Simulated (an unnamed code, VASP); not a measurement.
## Two plane-wave programs on La2RuN2

```
Ru La N
1.0
     0.00000    3.80265    0.00000
     3.80265    0.00000    0.00000
     1.90133    1.90133   -6.24987
Ru La N
1 2 2
Direct
  0.00000 0.00000 0.00000
  0.35560 0.35560 0.28879
  0.64440 0.64440 0.71121
  0.15557 0.15557 0.68886
  0.84443 0.84443 0.31114
```

Alike in both runs: functional PBE; k mesh 7 × 7 × 7; occupations methfessel-paxton of order 1, width 0.0229 eV; no spin polarisation.

The unnamed code relaxed the structure, and its values are those at the end. VASP's run is a single point on that final structure, the one shown.

|  | VASP | unnamed code |
| --- | --- | --- |
| version | VASP 6.6.1 | unnamed code |
| potentials or method | VASP PAW PBE potentials, release 64 (Ru_pv, La, N) | PAW plane waves |
| plane-wave cutoff (eV) | 520 | 420 |
| valence electrons in the cell | 46 | 48 |

|  | VASP | unnamed code | unnamed code less VASP |
| --- | --- | --- | --- |
| pressure (GPa) | -0.2 | 0.0 | +0.20 |
| rms of the force components (eV/Å) | 0.007 | 0.000 | -0.0069 |

With one functional, cell and mesh, what is left measures potentials, basis and numerics. The two sets of potentials don't hold the same shells in valence.

Spin-orbit coupling is left out, which matters for the levels of La.
